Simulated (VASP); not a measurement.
OSZICAR of a VASP run on Ag36W7S14:

**OSZICAR**
```
       N       E                     dE             d eps       ncg     rms          rms(c)
DAV:   1    -0.255549642709E+03   -0.25555E+03   -0.22173E-03  3512   0.362E-01    0.158E-01
DAV:   2    -0.255592310112E+03   -0.42667E-01   -0.75368E-02  3694   0.215E+00    0.856E-01
DAV:   3    -0.255547822552E+03    0.44488E-01   -0.42712E-02  3638   0.174E+00    0.341E-02
DAV:   4    -0.255547881178E+03   -0.58626E-04   -0.68655E-04  2704   0.675E-02    0.145E-02
DAV:   5    -0.255547886460E+03   -0.52822E-05   -0.74268E-05  2816   0.193E-02    0.464E-03
DAV:   6    -0.255547886299E+03    0.16116E-06   -0.33776E-06  2112   0.688E-03
   1 F= -.28291645E+03 E0= -.28291760E+03  d E =0.345597E-02
```

### Question
Which electronic solver shows in the log?

### Answer
It is blocked Davidson (ALGO = Normal, or the opening steps of other solvers). The INCAR had ALGO = Normal.

### Question
Can the final energy be trusted as converged?

### Answer
Self-consistency was reached. It stopped with EDIFF = 1E-6, NELM = 100 (PBE GGA with D3 dispersion (Becke-Johnson damping), plane waves, VASP's PBE PAW potentials (set 64)). This is a static run at fixed atomic positions, so its convergence is that of the electrons only and doesn't show that the structure is relaxed.

The cell is a stack of two materials on one in-plane lattice.
